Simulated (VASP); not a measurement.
Here is the system:

```
CELL_PARAMETERS angstrom
      0.00000     2.64044     2.64044
      2.64044     0.00000     2.64044
      2.64044     2.64044     0.00000
ATOMIC_POSITIONS crystal
  Yb 0.00000 0.00000 0.00000
```

Computed with PBEsol GGA, VASP's PBE PAW potentials (set 64) (plane waves; VASP). Numerical set-up: 480 eV cut-off, 8×8×8 Γ-centred mesh, Gaussian smearing of 0.050 eV, potentials Yb_2.

The 4f electrons are frozen in the core of the lanthanide potential, so 4f levels are missing. Spin polarisation and spin–orbit coupling were left out too.

Each row applies one change to this cell, which was relaxed at other settings and keeps the small stress of the first row; at a fixed cut-off the stress holds a Pulay part, so it need not integrate to ΔE exactly. Stress is in GPa, positive when the cell is compressed; gaps are only those between levels at the points of the k-mesh. Real fcc Yb is a metal with few carriers, and a mesh this coarse can miss the places where its bands meet, so a small gap here doesn't show an insulator.

| change | ΔE (meV/atom) | σxx | σyy | σzz | largest shear component, with its sign (GPa) | largest force (eV/Å) | gap (eV) |
|---|---|---|---|---|---|---|---|
| none | 0.0 | -0.02 | -0.02 | -0.02 | 0.00 | 0.000 | 0.15 |
| uniaxial strain of +4.0 % along y | 5.0 | -0.47 | -1.01 | -0.47 | 0.00 | 0.000 | 0.04 |
| shear strain γ_xy = +4.0 % | 5.1 | 0.04 | 0.04 | -0.03 | -1.07 | 0.000 | 0.07 |
| shear strain γ_yz = +1.0 % | 0.3 | -0.02 | -0.02 | -0.02 | -0.27 | 0.000 | 0.13 |
| uniaxial strain of +1.5 % along z | 0.8 | -0.21 | -0.21 | -0.40 | 0.00 | 0.000 | 0.11 |
| biaxial strain of -1.0 % in the xy plane | 0.8 | 0.38 | 0.38 | 0.25 | 0.00 | 0.000 | 0.17 |
| biaxial strain of +3.0 % in the xz plane | 8.1 | -1.02 | -0.72 | -1.02 | 0.00 | 0.000 | 0.00 |
| biaxial strain of +3.0 % in the yz plane | 8.1 | -0.72 | -1.02 | -1.02 | 0.00 | 0.000 | 0.00 |
| shear strain γ_yz = -1.0 % | 0.3 | -0.02 | -0.02 | -0.02 | 0.27 | 0.000 | 0.13 |

Failed runs are left out.

The system is elemental Yb in the fcc structure.
